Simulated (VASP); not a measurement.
Calculation: LDA (Ceperley-Alder, Perdew-Zunger), VASP's LDA PAW potentials (set 64) (plane waves; VASP).

VASP ran on this input.

File POSCAR:
```
Co
1
    1.2131157354    -2.1011783019     0.0000000000
    1.2131157354     2.1011783019     0.0000000000
    0.0000000000     0.0000000000     3.9103044046
Co
2
Direct
  0.3333330000   0.6666670000   0.2500000000
  0.6666670000   0.3333330000   0.7500000000
```

**KPOINTS**
```
k-points along high-symmetry lines
10
Line-mode
Reciprocal
  0.000000   0.000000   0.000000 ! GAMMA
 -0.000000   0.500000   0.000000 ! M

 -0.000000   0.500000   0.000000 ! M
 -0.333333   0.666667   0.000000 ! K

 -0.333333   0.666667   0.000000 ! K
  0.000000   0.000000   0.000000 ! GAMMA

  0.000000   0.000000   0.000000 ! GAMMA
  0.000000   0.000000   0.500000 ! A

  0.000000   0.000000   0.500000 ! A
 -0.000000   0.500000   0.500000 ! L

 -0.000000   0.500000   0.500000 ! L
 -0.333333   0.666667   0.500000 ! H

 -0.333333   0.666667   0.500000 ! H
  0.000000   0.000000   0.500000 ! A

 -0.000000   0.500000   0.500000 ! L
 -0.000000   0.500000   0.000000 ! M

 -0.333333   0.666667   0.500000 ! H
 -0.333333   0.666667   0.000000 ! K
```

INCAR:
```
SYSTEM = Co
PREC = Accurate
ENCUT = 520
EDIFF = 1E-7
NELM = 100
ALGO = Normal
LREAL = .FALSE.
LASPH = .TRUE.
ISMEAR = 0
SIGMA = 0.05
LMAXMIX = 4
ISPIN = 2
MAGMOM = 1.5 1.5
LORBIT = 11
LWAVE = .FALSE.
LCHARG = .FALSE.
ICHARG = 11
```

POTCAR, in this order: Co (LDA.64 set). Program: vasp_std. Read from the step before: CHGCAR.

The run wrote:

**OSZICAR**
```
       N       E                     dE             d eps       ncg     rms          rms(c)
DAV:   1     0.770220068551E+02    0.77022E+02   -0.85804E+03  5568   0.168E+03
DAV:   2    -0.141735432296E+02   -0.91196E+02   -0.84336E+02  5421   0.256E+02
DAV:   3    -0.164156435564E+02   -0.22421E+01   -0.21862E+01  6653   0.560E+01
DAV:   4    -0.164543752766E+02   -0.38732E-01   -0.38724E-01  8104   0.554E+00
DAV:   5    -0.164546255110E+02   -0.25023E-03   -0.25023E-03  6747   0.466E-01
DAV:   6    -0.164546346568E+02   -0.91458E-05   -0.91451E-05  8211   0.556E-02
DAV:   7    -0.164546347055E+02   -0.48717E-07   -0.48375E-07  5965   0.507E-03
   1 F= -.16454635E+02 E0= -.16452699E+02  d E =-.387206E-02  mag=     2.9551
```

**OUTCAR**
```



 magnetization (x)

# of ion       s       p       d       tot
------------------------------------------
    1       -0.012  -0.028   1.541   1.501
    2       -0.012  -0.028   1.541   1.501
--------------------------------------------------
tot         -0.025  -0.055   3.083   3.002
```
(Selected blocks of OUTCAR.)

OUTCAR:
```
 val. band max:       10.9802770546   @ k =   0.0000   0.5000   0.0000

 cond. band min:      11.0361204724   @ k =   0.0000   0.0000   0.1667



 spin component 1

 k-point     1 :       0.0000    0.0000    0.0000
  band No.  band energies     occupation
      1       1.7658      1.00000
      2       5.7026      1.00000
      3       8.5983      1.00000
      4       8.6082      1.00000
      5       8.6082      1.00000
      6       8.9792      1.00000
      7       8.9792      1.00000
      8       9.3767      1.00000
      9       9.3767      1.00000
     10      10.6682      1.00000
     11      10.6682      1.00000
     12      11.1050      0.00057
     13      18.4606      0.00000
     14      33.8214      0.00000
     15      37.1630      0.00000

 k-point     2 :       0.0000    0.0556    0.0000
  band No.  band energies     occupation
      1       1.8815      1.00000
      2       5.7754      1.00000
      3       8.4327      1.00000
      4       8.6665      1.00000
      5       8.7559      1.00000
      6       8.9498      1.00000
      7       9.0308      1.00000
      8       9.3106      1.00000
      9       9.3385      1.00000
     10      10.0111      1.00000
     11      10.6852      1.00000
     12      11.9006      0.00000
     13      18.4749      0.00000
     14      33.1676      0.00000
     15      35.2795      0.00000

 k-point     3 :       0.0000    0.1111    0.0000
  band No.  band energies     occupation
      1       2.2229      1.00000
      2       5.9782      1.00000
      3       8.2289      1.00000
      4       8.8315      1.00000
      5       8.8372      1.00000
      6       8.9569      1.00000
      7       8.9607      1.00000
      8       9.1812      1.00000
      9       9.2346      1.00000
     10       9.5065      1.00000
     11      10.7285      1.00000
     12      12.9791      0.00000
     13      18.5220      0.00000
     14      31.0503      0.00000
...
```

The density is held fixed in this step, so its total energy and stress have no physical meaning. The crystal is a ferromagnetic metal: the "val. band max" and "cond. band min" are only the sampled levels on either side of the Fermi level, and the space between them is no band gap. The occupations come from the k-points of the path alone, not from a full mesh.

The compound is Co in the hcp structure. It was relaxed first, which changed the volume by -10 %.
